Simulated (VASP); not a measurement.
Level of theory: PBE GGA, VASP's PBE PAW potentials (set 64) (plane waves; VASP).

Input for VASP

File KPOINTS:
```
Automatic mesh
0
Gamma
7 7 7
0 0 0
```

### INCAR
```
LMAXMIX  =  4   # l cut-off of mixed one-centre charges
LREAL  =  F
GGA  =  PE   # PBE
ALGO  =  Normal   # blocked Davidson
PREC  =  Accurate
LWAVE  =  F
LCHARG  =  F
SIGMA  =  0.05   # width (eV)
SYSTEM  =  AlSb
ENCUT  =  400   # plane-wave cut-off (eV)
ISMEAR  =  0   # Gaussian
EDIFF  =  1E-5
NELM  =  100   # most electronic steps
LASPH  =  T
ISIF  =  2   # forces and stress, cell fixed
```

### POSCAR
```
AlSb
1.0
  0.0000000000   3.1314000000   3.1314000000
  3.1314000000   0.0000000000   3.1314000000
  3.1314000000   3.1314000000   0.0000000000
Al Sb
1 1
Cartesian
  0.0000000000   0.0000000000   0.0000000000
  1.5657000000   1.5657000000   1.5657000000
```

POTCAR, in this order: Al Sb (PBE.64 set). Program: vasp_std.

Task: What will the output report for the number of irreducible k-points (NKPTS), number of bands (NBANDS), largest plane-wave count, number of space-group operations, FFT grid (NGX, NGY, NGZ)?

Result: 
number of irreducible k-points (NKPTS): 20
number of bands (NBANDS): 8
largest plane-wave count: 1139
number of space-group operations: 24
FFT grid (NGX, NGY, NGZ): 30 × 30 × 30

The compound is AlSb in the zinc blende structure. The cell was not relaxed at this level. The run is one of a series of settings (EDIFF = 1E-5 against the base run), some of them coarse on purpose.
